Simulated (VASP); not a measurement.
VASP runs on AlP (zinc blende) share one base input (PBE GGA, plane waves, VASP's PBE PAW potentials (set 64)) and change the settings named in each case.

INCAR:
```
SYSTEM = AlP
NELM = 100   ! most electronic steps
LCHARG = .FALSE.
LWAVE = .FALSE.
ISIF = 2
LASPH = .TRUE.   ! aspherical one-centre terms
ALGO = Normal   ! blocked Davidson
SIGMA = 0.05
EDIFF = 1E-6   ! SCF stop (eV)
ISMEAR = 0   ! Gaussian
LREAL = .FALSE.   ! projection in real space or not
ENCUT = 400   ! plane-wave cut-off (eV)
GGA = PE   ! PBE
PREC = Accurate
```

File POSCAR:
```
AlP
2.730
  0.0000000000   1.0000000000   1.0000000000
  1.0000000000   0.0000000000   1.0000000000
  1.0000000000   1.0000000000   0.0000000000
Al P
1 1
Cart
  0.0000000000   0.0000000000   0.0000000000
  0.5000000000   0.5000000000   0.5000000000
```

**KPOINTS**
```
Automatic mesh
0
Gamma
8 8 8
0 0 0
```

POTCAR, in this order: Al P (PBE.64 set). Program: vasp_std.

```json
[
 {"change": "base run", "E (eV/atom)": "-5.1847", "P (GPa)": "2.18", "electronic steps": "13"},
 {"change": "EDIFF = 1E-2", "E (eV/atom)": "-5.1846", "P (GPa)": "2.05", "electronic steps": "8"},
 {"change": "EDIFF = 1E-3", "E (eV/atom)": "-5.1846", "P (GPa)": "2.20", "electronic steps": "9"},
 {"change": "EDIFF = 1E-4", "E (eV/atom)": "-5.1846", "P (GPa)": "2.20", "electronic steps": "9"},
 {"change": "EDIFF = 1E-5", "E (eV/atom)": "-5.1847", "P (GPa)": "2.20", "electronic steps": "11"},
 {"change": "EDIFF = 1E-8", "E (eV/atom)": "-5.1847", "P (GPa)": "2.18", "electronic steps": "15"}
]
```

The compound is AlP in the zinc blende structure. The cell was not relaxed at this level.
